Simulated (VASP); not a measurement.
All values below come from PBE GGA, VASP's PBE PAW potentials (set 64) (plane waves; VASP).

The input files of a VASP run:

**POSCAR**
```
RuSe
1.0
  0.0000000000   2.7501458388   2.7501458388
  2.7501458388   0.0000000000   2.7501458388
  2.7501458388   2.7501458388   0.0000000000
Ru Se
1 1
Cartesian
  0.0000000000   0.0000000000   0.0000000000
  1.3750729194   1.3750729194   1.3750729194
```

KPOINTS:
```
k-points along high-symmetry lines
15
Line-mode
Reciprocal
  0.000000   0.000000   0.000000 ! GAMMA
 -0.500000  -0.500000   0.000000 ! X

 -0.500000  -0.500000   0.000000 ! X
 -0.375000  -0.375000   0.250000 ! U

 -0.375000  -0.000000   0.375000 ! K
  0.000000   0.000000   0.000000 ! GAMMA

  0.000000   0.000000   0.000000 ! GAMMA
  0.000000   0.000000   0.500000 ! L

  0.000000   0.000000   0.500000 ! L
 -0.500000  -0.250000   0.250000 ! W

 -0.500000  -0.250000   0.250000 ! W
 -0.500000  -0.500000   0.000000 ! X
```

INCAR:
```
SYSTEM = RuSe
PREC = Accurate
ENCUT = 400
EDIFF = 1E-7
NELM = 100
ALGO = Normal
LREAL = .FALSE.
LASPH = .TRUE.
ISMEAR = 0
SIGMA = 0.05
GGA = PE
LMAXMIX = 4
LWAVE = .FALSE.
LCHARG = .FALSE.
LORBIT = 11
ICHARG = 11
```

POTCAR, in this order: Ru_pv Se (PBE.64 set). Program: vasp_std. Read from the step before: CHGCAR.

The resulting files:

File OUTCAR:
```
 ion  position               nearest neighbor table
   1  0.000  0.000  0.000-   2 2.38   2 2.38   2 2.38   2 2.38
   2  0.250  0.250  0.250-   1 2.38   1 2.38   1 2.38   1 2.38
  LATTYP: Found a face centered cubic cell.
 ALAT       =     5.5002916776
 Subroutine PRICEL returns:
 Original cell was already a primitive cell.
 Subroutine GETGRP returns: Found 24 space group operations
The static configuration has the point symmetry T_d .
The dynamic configuration has the point symmetry T_d .
 Subroutine INISYM returns: Found 24 space group operations
   k-points           NKPTS =     90   k-points in BZ     NKDIM =     90   number of bands    NBANDS=     14
   number of dos      NEDOS =    301   number of ions     NIONS =      2
   total plane-waves  NPLWV =  21952
   dimension x,y,z NGX =    28 NGY =   28 NGZ =   28
   dimension x,y,z NGXF=    56 NGYF=   56 NGZF=   56
   ions per type =               1   1
   PREC   = accura    normal or accurate (medium, high low for compatibility)
   ISTART =      0    job   : 0-new  1-cont  2-samecut
   ICHARG =     11    charge: 1-file 2-atom 10-const
   ISPIN  =      1    spin polarized calculation?
   LNONCOLLINEAR =      F non collinear calculations
   LSORBIT =      F    spin-orbit coupling
   INIWAV =      1    electr: 0-lowe 1-rand  2-diag
   ENCUT  =  400.0 eV  29.40 Ry    5.42 a.u.   6.34  6.34  6.34*2*pi/ulx,y,z
...
```

File OSZICAR:
```
       N       E                     dE             d eps       ncg     rms          rms(c)
DAV:   1     0.112007629919E+03    0.11201E+03   -0.10154E+04  2912   0.108E+03
DAV:   2    -0.962631834208E+01   -0.12163E+03   -0.11878E+03  2970   0.297E+02
DAV:   3    -0.124110850224E+02   -0.27848E+01   -0.27669E+01  2964   0.462E+01
DAV:   4    -0.124411483825E+02   -0.30063E-01   -0.30054E-01  3456   0.454E+00
DAV:   5    -0.124416030365E+02   -0.45465E-03   -0.45464E-03  3052   0.423E-01
DAV:   6    -0.124416252774E+02   -0.22241E-04   -0.22241E-04  3708   0.604E-02
DAV:   7    -0.124416253711E+02   -0.93607E-07   -0.93416E-07  2666   0.422E-03
   1 F= -.12441625E+02 E0= -.12440434E+02  d E =-.238259E-02
```

**OUTCAR**
```
 val. band max:        6.0466959341   @ k =  -0.4286  -0.2143   0.2857

 cond. band min:       6.0610969730   @ k =  -0.4643  -0.4643   0.0714



 k-point     1 :       0.0000    0.0000    0.0000
  band No.  band energies     occupation
      1     -36.1811      2.00000
      2     -36.1811      2.00000
      3     -36.1811      2.00000
      4      -8.6362      2.00000
      5       1.0867      2.00000
      6       1.0867      2.00000
      7       1.0867      2.00000
      8       4.6339      2.00000
      9       4.6339      2.00000
     10       8.2337      0.00000
     11       9.7952      0.00000
     12       9.7952      0.00000
     13       9.7952      0.00000
     14      13.9381      0.00000

 k-point     2 :      -0.0357   -0.0357    0.0000
  band No.  band energies     occupation
      1     -36.1813      2.00000
      2     -36.1811      2.00000
      3     -36.1811      2.00000
      4      -8.6248      2.00000
      5       1.0644      2.00000
      6       1.0960      2.00000
      7       1.0960      2.00000
      8       4.6175      2.00000
      9       4.6405      2.00000
     10       8.2621      0.00000
     11       9.7363      0.00000
     12       9.7363      0.00000
     13       9.8120      0.00000
     14      13.8607      0.00000

 k-point     3 :      -0.0714   -0.0714    0.0000
  band No.  band energies     occupation
      1     -36.1825      2.00000
      2     -36.1815      2.00000
      3     -36.1815      2.00000
      4      -8.5909      2.00000
      5       1.0005      2.00000
      6       1.1236      2.00000
      7       1.1236      2.00000
      8       4.5699      2.00000
      9       4.6600      2.00000
     10       8.3378      0.00000
     11       9.5671      0.00000
     12       9.5671      0.00000
     13       9.8616      0.00000
     14      13.6530      0.00000

 k-point     4 :      -0.1071   -0.1071    0.0000
  band No.  band energies     occupation
      1     -36.1844      2.00000
...
```

The density is held fixed in this step, so its total energy and stress have no physical meaning. The result is a metal: the "val. band max" and "cond. band min" lines give only the sampled levels next to the Fermi level, not the edges of a gap. The run is not spin-polarised, so magnetic order was not tested here.

The structure was generated: RuSe was put into the zinc blende type (F-43m), which need not be its known phase. It was relaxed first, which changed the volume by -28 %.
